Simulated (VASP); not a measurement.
The cell holds one CaSe (rock salt) (110) slab, with vacuum along c, ions free to move until forces fall under 0.03 eV/Å, no reconstruction beyond this cell, dipole correction on. Ionisation potential and electron affinity count from the cell's own band edges, surface states included.

Given:

```
CELL_PARAMETERS angstrom
      4.21751     0.00000     0.00000
      0.00000     5.96446     0.00000
      0.00000     0.00000    31.98271
ATOMIC_POSITIONS crystal
  Ca 0.00000 0.00000 0.27563
  Ca 0.50000 0.50000 0.33081
  Ca 0.00000 0.00000 0.40269
  Ca 0.50000 0.50000 0.46575
  Ca 0.00000 0.00000 0.53425
  Ca 0.50000 0.50000 0.59731
  Ca 0.00000 0.00000 0.66919
  Ca 0.50000 0.50000 0.72437
  Se 0.50000 0.00000 0.33520
  Se 0.00000 0.50000 0.26754
  Se 0.50000 0.00000 0.46726
  Se 0.00000 0.50000 0.40044
  Se 0.50000 0.00000 0.59956
  Se 0.00000 0.50000 0.53274
  Se 0.50000 0.00000 0.73246
  Se 0.00000 0.50000 0.66480
```

These are PBE GGA, VASP's PBE PAW potentials (set 64) (plane waves; VASP 6.6.1) values and carry that method's errors. Numerical set-up: 400 eV cut-off, 5×4×1 Γ-centred mesh, Gaussian smearing of 0.050 eV, potentials Ca_sv Se.

Slab and bulk use different k-meshes, so the surface energy is good to a few per cent at best.

### Question
Predict its surface energy, ionisation potential, electron affinity, band gap (on the k-mesh).

### Answer

- surface energy = 0.78 J/m²
- ionisation potential = 4.42 eV
- electron affinity = 2.55 eV
- band gap (on the k-mesh) = 1.87 eV

The cell is a thin slab with vacuum, built from CaSe (rock salt): (110) face.
